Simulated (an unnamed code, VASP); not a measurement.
# GeSe2: VASP beside the unnamed code

One calculation is typed for both programs; each brings its own data sets. How far apart do they land? The cell is taken from a series of runs on this material, whose earlier steps may have relaxed, scaled, displaced or heated it; both programs get it as it stands.

Calculated with the unnamed code; plane waves, with VASP 6.6.1 beside it; PBE.

## Step 1: Starting point

The cell holds 3 atoms: 1 Ge and 2 Se. Its edges and angles: a = 3.605 Å, b = 3.605 Å, c = 30.460 Å, α = 90.0°, β = 90.0°, γ = 120.0°. Vacuum lies along c.

## Step 2: unnamed code: zone-centre phonons, PBE

The unnamed code runs on its PAW soft_1 files.

Second derivatives magnify differences that forces hide, and they need a tight electronic threshold.

Input file input.yaml:

```yaml
crystal:
  lattice:
    - [3.6048155572, 0.0, 0.0]
    - [-1.8024077786, 3.1218618485, 0.0]
    - [0.0, 0.0, 30.46]
  atoms:
    - { symbol: Ge, position: [0.3333333333, 0.6666666667, 0.3282994091] }
    - { symbol: Se, position: [0.6666666667, 0.3333333333, 0.3832655187] }
    - { symbol: Se, position: [0.6666666667, 0.3333333333, 0.2733332995] }
  periodic: [true, true, false]
kpoints:
  mp_grid: { grid: [15, 15, 1] }
hamiltonian:
  xc: pbe
  pseudopotentials: { kind: paw, paw: { folder: soft_1 } }
scf:
  occupations: { method: methfessel_paxton, width: 0.2 }
output:
  eigenvalues: true
phonons:
  method: dfpt
```

Started as:

```console
> dft run input.yaml --threads 4 --pin off --max-ram 16384MiB --backend cpu --events-out ev --progress --plain --runs-dir out
```

Numbers of over 12 decimals in the logs are rounded to 6 here.

Output:

```text
Warning: crystal.symmetry: narrowed to the stabiliser of the run's FFT grids — unitary ops 12 → 6. A phonons.method: dfpt run fills in the rows of the dynamical matrix that it does not solve by its symmetry operations, which is exact only for operations that map its FFT grids onto themselves: filled in by any other, the frequencies could depend on the order in which like atoms are typed, or, by more than the grids' own error, on where the crystal sits among the grids' points. Excluded: 6 operations. The run can therefore solve more perturbations, solve them on more k-points, or both, and cost more. [rest of the remark cut]
Engine: dft, aarch64-unknown-linux-gnu
Pseudopotentials: kind: paw
Pseudopotential: Ge, paw, valence charge 14, recommended cutoff 420 eV (normal), soft_1/Ge.paw
Pseudopotential: Se, paw, valence charge 16, recommended cutoff 420 eV (normal), soft_1/Se.paw
Functional definition: PBE
  parameter kappa = 0.804
  parameter beta = 0.066725
  exchange = pbe_x(kappa = kappa, mu = beta*pi^2/3)
  correlation = pbe_c(beta = beta)
Crystal: 3 atoms, lattice volume = 342.789 Å³
Basis set: ecut = 420 eV, 6593 PW (Γ), exchange–correlation on 50×50×432 points (8 copies of the dense FFT grid, shifted against one another)
Bands: 28, of which v1, the nominal top of the filled ones, is band 23 counted from 1 (22 counted from 0)
Symmetry: 12 space group operations
k-points: 64 of 225 (irreducible under 2 space group operations, time reversal used)
Non-local potential: Ge, projectors of the file, l = 0: 2, l = 1: 2, l = 2: 3, l = 3: 1
Non-local potential: Se, projectors of the file, l = 0: 2, l = 1: 2, l = 2: 3, l = 3: 1
PAW form: soft (Blöchl's): semilocal exchange-correlation on the pseudo side does not see the compensation charge
PAW one-centre angular grid: Ge, 590 points (default); XC on 64 Gauss nodes
PAW one-centre angular grid: Se, 590 points (default); XC on 64 Gauss nodes
Initial density: superposition of atomic densities (neutral atoms: chi_scale 0, normalization atom)
Initial wavefunctions: pseudopotential atomic-orbital guess
Functional: x = pbe(κ = 0.804, μ = 0.219515), c = pbe(β = 0.066725)
iter 1 solved again at ethr=1.39e-3 eV; its pass at ethr=3.10e-3 eV (dr2=6.39e-1 eV) is discarded
SCF iter   1: F=—  HF=-15232.802941 eV  |F-HF|=—  |Δ(HF+E_count)|=         —  Δρ=1.30e-2  dr2=6.41e-1  ethr=1.39e-3  ⟨swp⟩=1.5  Hψ=12665  notcnv=0
preconditioner: auto → LDOS  [metal: Δε(μ)=0.025 eV  Ē_g=9.583 eV  σ=0.200 eV  W_gap=0.11  n_scr=18 (ndim 8)  ℏωp=8.0 eV  f_vac=0.764  D(μ)=1.47/eV (n_scr^D=8)  β→1.0]
SCF iter   2: F=—  HF=-15232.670983 eV  |F-HF|=—  |Δ(HF+E_count)|=   1.32e-1  S|Δr|=    0.00e0  Δρ=3.87e-3  dr2=6.37e-2  ethr=1.39e-3  ⟨swp⟩=3.3  Hψ=3342  notcnv=0
SCF iter   3: F=—  HF=-15232.655667 eV  |F-HF|=—  |Δ(HF+E_count)|=   1.53e-2  S|Δr|=    0.00e0  Δρ=9.35e-4  dr2=5.01e-3  ethr=1.38e-4  ⟨swp⟩=3.7  Hψ=4849  notcnv=0  defer=9
SCF iter   4: F=—  HF=-15232.652679 eV  |F-HF|=—  |Δ(HF+E_count)|=   2.99e-3  S|Δr|=    0.00e0  Δρ=2.35e-4  dr2=1.59e-4  ethr=1.09e-5  ⟨swp⟩=2.5  Hψ=3397  notcnv=0  defer=9
SCF iter   5: F=—  HF=-15232.652577 eV  |F-HF|=—  |Δ(HF+E_count)|=   1.02e-4  S|Δr|=    0.00e0  Δρ=6.51e-5  dr2=2.04e-5  ethr=3.46e-7  ⟨swp⟩=3.0  Hψ=2969  notcnv=0  defer=9
SCF iter   6: F=—  HF=-15232.652584 eV  |F-HF|=—  |Δ(HF+E_count)|=   6.93e-6  S|Δr|=    0.00e0  Δρ=2.37e-5  dr2=3.60e-6  ethr=4.43e-8  ⟨swp⟩=2.8  Hψ=3403  notcnv=0  defer=9
SCF iter   7: F=—  HF=-15232.652621 eV  |F-HF|=—  |Δ(HF+E_count)|=   3.75e-5  S|Δr|=    0.00e0  Δρ=6.42e-6  dr2=1.07e-7  ethr=7.83e-9  ⟨swp⟩=3.0  Hψ=3769  notcnv=0  defer=9
SCF iter   8: F=—  HF=-15232.652621 eV  |F-HF|=—  |Δ(HF+E_count)|=   2.08e-7  S|Δr|=    0.00e0  Δρ=2.06e-6  dr2=4.89e-8  ethr=2.33e-10  ⟨swp⟩=4.0  Hψ=4265  notcnv=0  defer=9
SCF iter   9: F=—  HF=-15232.652621 eV  |F-HF|=—  |Δ(HF+E_count)|=   2.80e-9  S|Δr|=    0.00e0  Δρ=5.38e-7  dr2=1.96e-9  ethr=1.06e-10  ⟨swp⟩=3.2  Hψ=3610  notcnv=0  defer=9
SCF iter  10: F=—  HF=-15232.652621 eV  |F-HF|=—  |Δ(HF+E_count)|=   2.43e-9  S|Δr|=    0.00e0  Δρ=9.64e-8  dr2=2.66e-11  ethr=4.27e-12  ⟨swp⟩=3.2  Hψ=3330  notcnv=0  defer=9
SCF iter  11: F=-15232.652621 eV  HF=-15232.652621 eV  |F-HF|=5.09e-11  |Δ(HF+E_count)|=  5.91e-10  S|Δr|=    0.00e0  Δρ=1.75e-8  dr2=1.41e-12  ethr=1.00e-12  ⟨swp⟩=13.1  Hψ=11478  notcnv=0
SCF 1 converged in 11 iterations: F = -15232.652621 eV  dr2 = 1.41e-12
  greatest PAW one-centre occupation: 1.000 electrons in one spin orbital (limit 2), on the Se atom at site 1 (counted from 0), in its partial waves of l = 2
DFPT response loops at Γ: preconditioner auto → none (partly filled bands, converged f_vac=0.766); β = 0.50; Broyden in place of MSR1
SCF converged after 11 iterations
Stability not checked: this state was not tested for a lower state beside it, because cold or Methfessel-Paxton smearing, or corrected tetrahedra, fill the levels in a way that the test cannot read (fill_not_monotonic; see scf.lower_state_search)
Free energy (F): -15232.652621 eV
Harris-Foulkes:  -15232.652621 eV  (|F-HF|=5.09e-11)
Internal energy: -15232.661169 eV  (E = F + TS)
E sigma→0 (E₀):  -15232.654758 eV
Entropy (-TS):   0.008547 eV (2.849 meV/atom)
Fermi energy:    -5.693460 eV
--- Per-component energies (eV) ---
  E_band       = -1545.094598
  E_kinetic    = 310.370843
  E_local      = -108083.532102  (includes V_loc(G=0)·N_el)
  E_nonlocal   = -490.568618
  E_hartree    = 53814.954526
  E_xc         = -239.516085
  E_vxc        = -242.692637  (∫ρ·V_xc dr)
  E_paw        = -6273.859125  (= ΣΔE_a)
  E_vpaw       = -668.580276  (= ΣTr[D̂ρ^β])
  E_aug_tail   = -0.000720  (compensation charges beyond the density's cutoff)
  E_ewald      = 45729.490112
  E_smearing   = 0.008547  (= −TS)
  E_closure    = -0.000000  (closes the sum)
  Σ components = -15232.652621   (vs F -15232.652621, Δ=0.00e0)
--- Band table (eV; the first three rows and the last of 64) ---
  k-point 0: bands = [... 19 lower, -6.2804, -6.2804, -5.2440, -5.2419, -5.2419, -1.9177 (-1.9177°), -1.9177 (-1.9177°), -1.8144, ... 1 higher]
  k-point 1: bands = [... 19 lower, -6.8903, -6.3877, -5.5894, -5.2945, -4.8144, -2.0770, -1.8039 (-1.8039°), -1.5301, ... 1 higher]
  k-point 2: bands = [... 19 lower, -7.6050, -6.6598, -6.3092, -5.4373, -4.4706, -2.3204, -1.5351 (-1.5351°), -1.0197, ... 1 higher]
  k-point 63: bands = [... 19 lower, -9.4941, -9.2067, -7.2771, -6.1858, -5.1283, -2.6333, -1.0086, -0.5495, ... 1 higher]
  ° read free of the cell's end (the report's vacuum.weakly_bound_levels)
--- Phonons (Γ-DFPT): 6 representative perturbations + reference, on 64 of 225 k-points (Σ response iterations 25) ---
  ASR residual: 2.497e-5 → 0.000e0 eV/Å²; symmetrization residual: 1.173e-5 eV/Å²
  The last average, over the group as it would stand without the narrowing to the FFT grids, took up to 4.159e-6 eV/Å² of the zone centre's force constants
  ASR residual per site (eV/Å²): 2.50e-5 2.67e-6 1.18e-5
  Γ frequencies (cm⁻¹): -102.29 -102.29 0.00 0.00 0.00 121.82 121.82 173.25 187.11
  non-analytic LO–TO correction: not included (Born effective charges unavailable; polar crystals: no LO–TO splitting at Γ)
```

Elapsed: 2.3 min, on 4 threads of Arm Neoverse V1, shared host; peak memory 2.2 GiB.

(Part 1 of 2 ends here.)

[Lines on the potential files, build, host, timing and source positions are cut from VASP's logs without a mark.]

[Logs are printed without paths, hosts, clocks, repeated set-up lines and the standing remarks that a program may print on its own settings, such as how far it seeks lower states.]

[Hosts, paths, dates, database ids (printed as entryN), source tags and the programs' standing remarks are cut or masked in the printed files.]

[VASP runs that did not converge can be left out without a line of their own.]
